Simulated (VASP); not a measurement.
Method: PBE GGA, VASP's PBE PAW potentials (set 64) (plane waves; VASP).

VASP ran on this input.

KPOINTS:
```
Automatic mesh
0
Gamma
5 5 5
0 0 0
```

**POSCAR**
```
Li3Bi
1
    0.0000000000     3.3499787876     3.3499787876
    3.3499787876    -0.0000000000     3.3499787876
    3.3499787876     3.3499787876    -0.0000000000
Li Bi
3 1
Direct
  0.7500000000   0.7500000000   0.7500000000
  0.2500000000   0.2500000000   0.2500000000
  0.5000000000   0.5000000000   0.5000000000
  0.0000000000   1.0000000000   1.0000000000
```

INCAR:
```
SYSTEM  =  Li3Bi
PREC  =  Accurate; ENCUT  =  500; LREAL  =  .False.
LASPH  =  .True.
EDIFF  =  1E-6; NELM  =  100; ALGO  =  Normal
LMAXMIX  =  4
ISMEAR  =  0; SIGMA  =  0.05
GGA  =  PE
LWAVE  =  .False.; LCHARG  =  .True.
```

POTCAR, in this order: Li_sv Bi_d (PBE.64 set). Program: vasp_std.

**Question.** What will the output report for the number of irreducible k-points (NKPTS), largest plane-wave count, number of space-group operations, FFT grid (NGX, NGY, NGZ)?

**Answer.** 
```yaml
number of irreducible k-points (NKPTS): 10
largest_plane_wave_count: 1924
number_of_space_group_operations: 48
FFT grid (NGX, NGY, NGZ): 36 × 36 × 36
```

The structure comes from a computed database's Li3Bi entry (Fm-3m); how it stands against other phases isn't given here. It was relaxed first.
